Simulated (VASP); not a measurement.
# TiAs (zincblende type) (F-43m) in VASP: a series of runs

The runs below take TiAs (zincblende type) through single point, with PBE.

Everything below comes from runs of VASP 6.6.1. Logs are shortened: lines on timing, memory, paths and dates and some standing lists are left out, and cuts for length are marked.

### 1 The cell of the first run

It takes space group F-43m (No. 216, cubic). The conventional cell has a = 4.420 Å, b = 4.420 Å, c = 4.420 Å, α = 90.00°, β = 90.00°, γ = 90.00°. Ti (site symmetry -43m) has 4 As at 1.91 Å within 2.5 Å. Within 2.5 Å of As (site symmetry -43m) lie 4 Ti at 1.91 Å.

### 2 Single point, PBE (10.80 Å³/atom)

INCAR

```
PREC     = Accurate       # precision mode
ENCUT    = 500            # plane-wave cutoff, eV
EDIFF    = 1E-6           # SCF threshold, eV
ISMEAR   = -1             # smearing method
SIGMA    = 0.1            # smearing width, eV
LREAL    = False          # projectors in reciprocal space
LASPH    = True           # aspherical terms in the spheres
NELM     = 120            # most SCF steps
ALGO     = Normal         # electronic algorithm
ISIF     = 2              # what is computed and relaxed
LWAVE    = False          # write WAVECAR
LCHARG   = False          # write CHGCAR
GGA      = PE             # functional
NBANDS   = 16             # bands
GGA_COMPAT= False
```

KPOINTS

```
Automatic mesh
0
Gamma
  11 11 11
```

POSCAR

```
TiAs
1.0
    0.0000000000      2.2101608611      2.2101608611
    2.2101608611      0.0000000000      2.2101608611
    2.2101608611      2.2101608611      0.0000000000
Ti As
1 1
Direct
    0.0000000000      0.0000000000      0.0000000000
    0.2500000000      0.2500000000      0.2500000000
```

Potentials or basis: VASP PAW PBE potentials, release 64 (Ti_sv, As).

Run with:

```
$ cat potpaw_PBE.64/Ti_sv/POTCAR potpaw_PBE.64/As/POTCAR > POTCAR
$ mpirun -np 1 vasp_std > vasp.out
```

OUTCAR:

```text
PREC = Accurate
   ENCUT = 500
   EDIFF = 1E-6
   ISMEAR = -1
   LREAL = False
   LASPH = True
   NELM = 120
   ISIF = 2
   GGA = PE

 ion  position               nearest neighbor table
   1  0.000  0.000  0.000-   2 1.91   2 1.91   2 1.91   2 1.91
   2  0.250  0.250  0.250-   1 1.91   1 1.91   1 1.91   1 1.91

  LATTYP: Found a face centered cubic cell.
 ALAT       =     4.4203217222

  Lattice vectors:

 A1 = (   0.0000000000,   2.2101608611,   2.2101608611)
 A2 = (   2.2101608611,   0.0000000000,   2.2101608611)
 A3 = (   2.2101608611,   2.2101608611,   0.0000000000)

Analysis of symmetry for initial positions (statically):
=====================================================================
 Subroutine PRICEL returns:
 Original cell was already a primitive cell.

 Routine SETGRP: Setting up the symmetry group for a
 face centered cubic supercell.

 Subroutine GETGRP returns: Found 24 space group operations
 (whereof 24 operations were pure point group operations)
 out of a pool of 48 trial point group operations.

The static configuration has the point symmetry T_d .

Analysis of symmetry for dynamics (positions and initial velocities):
=====================================================================
 Subroutine PRICEL returns:
 Original cell was already a primitive cell.

 Routine SETGRP: Setting up the symmetry group for a
 face centered cubic supercell.

 Subroutine GETGRP returns: Found 24 space group operations
 (whereof 24 operations were pure point group operations)
 out of a pool of 48 trial point group operations.

The dynamic configuration has the point symmetry T_d .

 Subroutine INISYM returns: Found 24 space group operations
 (whereof 24 operations are pure point group operations),
 and found     1 'primitive' translations

----------------------------------------------------------------------------------------

                                     Primitive cell

  volume of cell :      21.5924

  direct lattice vectors                    reciprocal lattice vectors
     0.000000000  2.210160861  2.210160861    -0.226227877  0.226227877  0.226227877
     2.210160861  0.000000000  2.210160861     0.226227877 -0.226227877  0.226227877
     2.210160861  2.210160861  0.000000000     0.226227877  0.226227877 -0.226227877

  length of vectors
     3.125639465  3.125639465  3.125639465     0.391838177  0.391838177  0.391838177

  position of ions in fractional coordinates (direct lattice)
     0.000000000  0.000000000  0.000000000
     0.250000000  0.250000000  0.250000000

  ion indices of the primitive-cell ions
   primitive index   ion index
                 1           1
                 2           2

----------------------------------------------------------------------------------------

 KPOINTS: Automatic mesh

Automatic generation of k-mesh.
 Grid dimensions read from file:
 generate k-points for:   11   11   11

 Generating k-lattice:

  Cartesian coordinates                     Fractional coordinates (reciprocal lattice)
    -0.020566171  0.020566171  0.020566171     0.090909091  0.000000000  0.000000000
     0.020566171 -0.020566171  0.020566171     0.000000000  0.090909091  0.000000000
     0.020566171  0.020566171 -0.020566171     0.000000000  0.000000000  0.090909091

  Length of vectors
     0.035621652  0.035621652  0.035621652

  Shift w.r.t. Gamma in fractional coordinates (k-lattice)
     0.000000000  0.000000000  0.000000000

 Subroutine IBZKPT returns following result:
 ===========================================

 Found     56 irreducible k-points:

 Following reciprocal coordinates:
            Coordinates               Weight
  0.000000  0.000000  0.000000      1.000000
  0.090909  0.000000  0.000000      8.000000
  0.181818  0.000000  0.000000      8.000000
  0.272727  0.000000  0.000000      8.000000
  0.363636  0.000000  0.000000      8.000000
  0.454545  0.000000  0.000000      8.000000
[... 16 lines left out ...]
 -0.272727  0.181818  0.000000     24.000000
 -0.181818  0.181818  0.000000     12.000000
 [... further k-points ...]
   k-points           NKPTS =     56   k-points in BZ     NKDIM =     56   number of bands    NBANDS=     16
   number of dos      NEDOS =    301   number of ions     NIONS =      2
   total plane-waves  NPLWV =  13824
   dimension x,y,z NGX =    24 NGY =   24 NGZ =   24
   dimension x,y,z NGXF=    48 NGYF=   48 NGZF=   48
   ions per type =               1   1
   NGX,Y,Z   is equivalent  to a cutoff of  12.77, 12.77, 12.77 a.u.
   NGXF,Y,Z  is equivalent  to a cutoff of  25.53, 25.53, 25.53 a.u.
 SYSTEM =  unknown system
   PREC   = accura    normal or accurate (medium, high low for compatibility)
   ISTART =      0    job   : 0-new  1-cont  2-samecut
   ICHARG =      2    charge: 1-file 2-atom 10-const
   ISPIN  =      1    spin polarized calculation?
   LNONCOLLINEAR =      F non collinear calculations
   LSORBIT =      F    spin-orbit coupling
   LASPH  =      T    aspherical Exc in radial PAW
   ENCUT  =  500.0 eV  36.75 Ry    6.06 a.u.   5.70  5.70  5.70*2*pi/ulx,y,z
   NELM   =    120;   NELMIN=  2; NELMDL= -5     # of ELM steps
   EDIFF  = 0.1E-05   stopping-criterion for ELM
   LREAL  =      F    real-space projection
   EDIFFG = 0.1E-04   stopping-criterion for IOM
   NSW    =      0    number of steps for IOM
   IBRION =     -1    ionic relax: 0-MD 1-quasi-New 2-CG
   NFREE  =      0    steps in history (QN), initial steepest desc. (CG)
   ISIF   =      2    stress and relaxation
   ISYM   =      2    0-nonsym 1-usesym 2-fastsym
   POTIM  = 0.5000    time-step for ionic-motion
   TEBEG  =    0.0;   TEEND  =   0.0 temperature during run
   PSTRESS=    0.0 pullay stress
   NELECT =      17.0000    total number of electrons
   NUPDOWN=      -1.0000    fix difference up-down
   EMIN   =  10.00;   EMAX   =-10.00  energy-range for DOS
   EFERMI =   0.00;   METHOD = LEGACY
   ISMEAR =    -1;   SIGMA  =   0.10  broadening in eV -4-tet -1-fermi 0-gaus
   EFERMI_NEDOS =   21; number of points for ismear=-14 and -15
   IALGO  =     38    algorithm
   IMIX   =      4    mixing-type and parameters
     AMIX     =   0.40;   BMIX     =  1.00
     AMIX_MAG =   1.60;   BMIX_MAG =  1.00
  volume/ion in A,a.u.               =      10.80        72.86
  Fermi-wavevector in a.u.,A,eV,Ry     =   1.511671  2.856644 31.091339  2.285149
  Thomas-Fermi vector in A             =   2.621697
   LORBIT       =      0    0 simple, 1 ext, 2 COOP (PROOUT), +10 PAW based schemes
   GGA     = PE    functional components
   LHFCALC =     F    Hartree Fock is set to
   AEXX    =    0.0000 exact exchange contribution
   IVDW    =     0    specifies the selected vdW correction
   LEPSILON=     F    determine dielectric tensor
   LRPA    =     F    only Hartree local field effects (RPA)
 non-spin polarized calculation
  energy-cutoff  :      500.00
  volume of cell :       21.59
 maximum number of plane-waves:       560
   NGX = 11   NGY = 11   NGZ = 11

 number of electron      16.9999998 magnetization

 Free energy of the ion-electron system (eV)
  ---------------------------------------------------
  ext. energy  EPLUGINS =         0.00000000
  ---------------------------------------------------
  free energy    TOTEN  =        -1.42812335 eV

  energy without entropy =       -1.39687265  energy(sigma->0) =       -1.41249800

 E-fermi :  13.2104     XC(G=0): -13.3568

 val. band max:       13.1891421615   @ k =  -0.2727   0.3636   0.0909
 cond. band min:      13.2961455404   @ k =   0.2727   0.0909   0.0000
 fundamental gap:      0.1070033790
 Fermi energy:        13.2103684743

 k-point     1 :       0.0000    0.0000    0.0000
  band No.  band energies     occupation
      1     -42.8065      2.00000
      2     -19.1178      2.00000
      3     -19.1178      2.00000
      4     -19.1178      2.00000
      5      -1.2692      2.00000
      6       9.2047      2.00000
[... 8 lines left out ...]
     15      28.4476      0.00000
     16      28.4476      0.00000

 k-point     2 :       0.0909    0.0000    0.0000
  band No.  band energies     occupation
      1     -42.7959      2.00000
      2     -19.1905      2.00000
      3     -19.1279      2.00000
      4     -19.1279      2.00000
      5      -1.0482      2.00000
      6       8.9802      2.00000
[... 8 lines left out ...]
     15      27.3640      0.00000
     16      28.2041      0.00000

 k-point     3 :       0.1818    0.0000    0.0000
  band No.  band energies     occupation
      1     -42.7675      2.00000
      2     -19.3819      2.00000
      3     -19.1548      2.00000
      4     -19.1548      2.00000
      5      -0.4341      2.00000
      6       8.4475      2.00000
[... 8 lines left out ...]
     15      25.9011      0.00000
     16      27.6467      0.00000

 k-point     4 :       0.2727    0.0000    0.0000
  band No.  band energies     occupation
      1     -42.7298      2.00000
      2     -19.6252      2.00000
      3     -19.1898      2.00000
      4     -19.1898      2.00000
      5       0.4281      2.00000
      6       7.8738      2.00000
[... 8 lines left out ...]
     15      26.7390      0.00000
     16      27.5536      0.00000

 k-point     5 :       0.3636    0.0000    0.0000
  band No.  band energies     occupation
      1     -42.6949      2.00000
      2     -19.8422      2.00000
      3     -19.2217      2.00000
      4     -19.2217      2.00000
      5       1.2952      2.00000
      6       7.4589      2.00000
[... 8 lines left out ...]
     15      27.9085      0.00000
     16      27.9085      0.00000

 k-point     6 :       0.4545    0.0000    0.0000
  band No.  band energies     occupation
      1     -42.6740      2.00000
      2     -19.9684      2.00000
      3     -19.2405      2.00000
      4     -19.2405      2.00000
      5       1.8522      2.00000
      6       7.2731      2.00000
[... 8 lines left out ...]
     15      28.1492      0.00000
     16      28.1492      0.00000

 k-point     7 :       0.0909    0.0909    0.0000
  band No.  band energies     occupation
      1     -42.7924      2.00000
      2     -19.1906      2.00000
      3     -19.1432      2.00000
      4     -19.1432      2.00000
      5      -0.9745      2.00000
      6       8.8750      2.00000
[... 8 lines left out ...]
     15      27.7347      0.00000
     16      27.9658      0.00000

 k-point     8 :       0.1818    0.0909    0.0000
  band No.  band energies     occupation
      1     -42.7699      2.00000
      2     -19.3333      2.00000
      3     -19.1745      2.00000
      4     -19.1630      2.00000
      5      -0.4906      2.00000
      6       8.4511      2.00000
[... 8 lines left out ...]
     15      26.7600      0.00000
     16      27.5659      0.00000

 k-point     9 :       0.2727    0.0909    0.0000
  band No.  band energies     occupation
      1     -42.7353      2.00000
      2     -19.5540      2.00000
      3     -19.2117      2.00000
      4     -19.1949      2.00000
      5       0.2947      2.00000
      6       7.9406      2.00000
[... 8 lines left out ...]
     15      26.6891      0.00000
     16      27.5389      0.00000
[... 172 lines left out ...]
 k-point    19 :       0.3636    0.1818    0.0000
  band No.  band energies     occupation
      1     -42.6931      2.00000
      2     -19.7208      2.00000
      3     -19.2980      2.00000
      4     -19.2860      2.00000
      5       1.3241      2.00000
      6       7.3137      2.00000
[... 8 lines left out ...]
     15      26.8255      0.00000
     16      28.6440      0.00000

 k-point    20 :       0.4545    0.1818    0.0000
  band No.  band energies     occupation
      1     -42.6665      2.00000
      2     -19.8631      2.00000
      3     -19.3527      2.00000
      4     -19.3007      2.00000
      5       2.0506      2.00000
      6       7.2112      2.00000
[... 8 lines left out ...]
     15      28.2425      0.00000
     16      28.6003      0.00000

 k-point    21 :      -0.4545    0.1818    0.0000
  band No.  band energies     occupation
      1     -42.6547      2.00000
      2     -19.9214      2.00000
      3     -19.3958      2.00000
      4     -19.2923      2.00000
      5       2.3922      2.00000
      6       7.3297      2.00000
[... 8 lines left out ...]
     15      28.5202      0.00000
     16      28.6155      0.00000

 k-point    22 :      -0.3636    0.1818    0.0000
  band No.  band energies     occupation
      1     -42.6616      2.00000
      2     -19.8827      2.00000
      3     -19.4100      2.00000
      4     -19.2635      2.00000
      5       2.1992      2.00000
      6       7.5357      2.00000
[... 8 lines left out ...]
     15      28.1676      0.00000
     16      28.4888      0.00000

 k-point    23 :      -0.2727    0.1818    0.0000
  band No.  band energies     occupation
      1     -42.6850      2.00000
      2     -19.7654      2.00000
      3     -19.3830      2.00000
      4     -19.2231      2.00000
      5       1.5598      2.00000
      6       7.6994      2.00000
[... 8 lines left out ...]
     15      26.8832      0.00000
     16      28.6046      0.00000

 k-point    24 :      -0.1818    0.1818    0.0000
  band No.  band energies     occupation
      1     -42.7171      2.00000
      2     -19.6149      2.00000
      3     -19.3124      2.00000
      4     -19.1838      2.00000
      5       0.7355      2.00000
      6       7.8904      2.00000
[... 8 lines left out ...]
     15      25.5390      0.00000
     16      28.8751      0.00000

 [... further k-points ...]

------------------------ aborting loop because EDIFF is reached ----------------------------------------

  FORCE on cell =-STRESS in cart. coord.  units (eV):
  Direction    XX          YY          ZZ          XY          YZ          ZX
  --------------------------------------------------------------------------------------
  -------------------------------------------------------------------------------------
  Total       35.9933529     35.9933529     35.9933529      0.0000000      0.0000000      0.0000000
  in kB     2670.7377138   2670.7377138   2670.7377138      0.0000000      0.0000000      0.0000000
  external PRESSURE =    2670.7377138 kB  Pullay stress =       0.0000000 kB

 VOLUME and BASIS-vectors are now :
 -----------------------------------------------------------------------------
  energy-cutoff  :      500.00
  volume of cell :       21.59
      direct lattice vectors                 reciprocal lattice vectors
     0.000000000  2.210160861  2.210160861    -0.226227877  0.226227877  0.226227877
     2.210160861  0.000000000  2.210160861     0.226227877 -0.226227877  0.226227877
     2.210160861  2.210160861  0.000000000     0.226227877  0.226227877 -0.226227877

 POSITION                                       TOTAL-FORCE (eV/Angst)
 -----------------------------------------------------------------------------------
      0.00000      0.00000      0.00000         0.000000      0.000000      0.000000
      1.10508      1.10508      1.10508        -0.000000     -0.000000     -0.000000
 -----------------------------------------------------------------------------------
    total drift:                                0.000001      0.000001      0.000000

  FREE ENERGIE OF THE ION-ELECTRON SYSTEM (eV)
  ---------------------------------------------------
  free  energy   TOTEN  =        -1.4281233475 eV

  energy  without entropy=       -1.3968726527  energy(sigma->0) =       -1.41249800
```

It used 18 s of CPU time on 1 thread of Intel Xeon 8481C (shared host).

What came out:

- Free energy: -1.4281 eV
- Pressure: 267.1 GPa
- Band gap on the k mesh: zero (an odd number of electrons rules out a gap without spin polarisation)

Caveat: the cell stands under pressure; an odd number of electrons without spin polarisation forces a metal; a magnetic or distorted state may lie lower.

[end of part 1 of 2]

The gap in the log of VASP goes by the Fermi energy; the results here count the filled bands.